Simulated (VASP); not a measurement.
Output of a VASP run:

### OSZICAR
```
       N       E                     dE             d eps       ncg     rms          rms(c)
DAV:   1     0.166929997631E+03    0.16693E+03   -0.11711E+04   960   0.131E+03
DAV:   2     0.100410441917E+02   -0.15689E+03   -0.15430E+03  1217   0.274E+02
DAV:   3     0.134948989923E+01   -0.86916E+01   -0.86793E+01  1069   0.661E+01
DAV:   4     0.122045429028E+01   -0.12904E+00   -0.12902E+00  1427   0.762E+00
DAV:   5     0.121930274094E+01   -0.11515E-02   -0.11515E-02  1193   0.576E-01    0.592E+00
DAV:   6     0.156807267750E+01    0.34877E+00   -0.78151E-01   995   0.866E+00    0.502E+00
DAV:   7     0.159308040749E+01    0.25008E-01   -0.23048E-01  1121   0.302E+00    0.213E+00
DAV:   8     0.159265049585E+01   -0.42991E-03   -0.25235E-02  1059   0.187E+00    0.361E-01
DAV:   9     0.159263634771E+01   -0.14148E-04   -0.32440E-03  1191   0.630E-01    0.100E-01
DAV:  10     0.159259665659E+01   -0.39691E-04   -0.35583E-04  1091   0.210E-01    0.363E-02
DAV:  11     0.159257586954E+01   -0.20787E-04   -0.41737E-05  1116   0.597E-02    0.157E-02
DAV:  12     0.159257599891E+01    0.12937E-06   -0.20999E-06  1279   0.126E-02    0.101E-02
DAV:  13     0.159257631696E+01    0.31805E-06   -0.18528E-06  1120   0.114E-02    0.202E-03
DAV:  14     0.159257637124E+01    0.54279E-07   -0.23478E-07   955   0.474E-03
   1 F= 0.15925764E+01 E0= 0.15925764E+01  d E =0.000000E+00
```

### OUTCAR
```
------------------------ aborting loop because EDIFF is reached ----------------------------------------
  FORCE on cell =-STRESS in cart. coord.  units (eV):
  Direction    XX          YY          ZZ          XY          YZ          ZX
  --------------------------------------------------------------------------------------
  Total       -0.0034202     -0.0034202     -0.0311658      0.0000000     -0.0000000      0.0000000
  in kB       -0.0495668     -0.0495668     -0.4516639      0.0000000     -0.0000000      0.0000000
  external PRESSURE =      -0.1835992 kB  Pullay stress =       0.0000000 kB
  volume of cell :      110.55
      direct lattice vectors                 reciprocal lattice vectors
     2.147287454 -3.719211269  0.000000000     0.232851917 -0.134437106  0.000000000
     2.147287454  3.719211269  0.000000000     0.232851917  0.134437106  0.000000000
     0.000000000  0.000000000  6.921537697     0.000000000  0.000000000  0.144476566
  FREE ENERGIE OF THE ION-ELECTRON SYSTEM (eV)
  ---------------------------------------------------
  free  energy   TOTEN  =         1.5925763712 eV

  energy  without entropy=        1.5925763712  energy(sigma->0) =        1.59257637

 total charge

# of ion       s       p       d       tot
------------------------------------------
    1        0.392   0.227   9.575  10.194
    2        1.523   2.760   0.013   4.296
    3        1.523   2.760   0.013   4.296
--------------------------------------------------
tot          3.438   5.746   9.601  18.785

 Electric field gradients after diagonalization (V/A^2)
 (convention: |V_zz| > |V_xx| > |V_yy|)
----------------------------------------------------------------------
 ion       V_xx      V_yy      V_zz     asymmetry (V_yy - V_xx)/ V_zz
----------------------------------------------------------------------
   1      -0.708    -0.706     1.414       0.001
   2      24.673    24.673   -49.346       0.000
   3      24.673    24.673   -49.346       0.000
```
(Selected blocks of OUTCAR.)

**POSCAR**
```
CdI2
1
    2.1472874544    -3.7192112686     0.0000000000
    2.1472874544     3.7192112686     0.0000000000
    0.0000000000     0.0000000000     6.9215376970
Cd I
1 2
Direct
  0.0000000000   0.0000000000   0.0000000000
  0.3333330000   0.6666670000   0.2511632540
  0.6666670000   0.3333330000   0.7488367460
```

### Question
Reconstruct the remaining input files.

### Answer
This is not unique; one that fits is the input of the run itself, optB88-vdW, plane waves, VASP's PBE PAW potentials (set 64).

### INCAR
```
! general
SYSTEM   = CdI2
PREC     = Accurate
ENCUT    = 520
LREAL    = .FALSE.
LASPH    = .TRUE.

! electronic loop
EDIFF    = 1E-7
NELM     = 100
ALGO     = Normal
LMAXMIX  = 4

! smearing
ISMEAR   = -5

! functional
GGA      = BO
LUSE_VDW = .TRUE.
AGGAC    = 0.0
PARAM1   = 0.1833333333
PARAM2   = 0.22

! ions
ISIF     = 2

! output
LWAVE    = .FALSE.
LCHARG   = .TRUE.
LORBIT   = 11
NEDOS    = 601

! other
LEFG     = .TRUE.
```

### KPOINTS
```
Automatic mesh
0
Gamma
7 7 4
0 0 0
```

POTCAR, in this order: Cd I (PBE.64 set). Program: vasp_std.

The compound is CdI2 in the 1T layered structure. It was relaxed first.
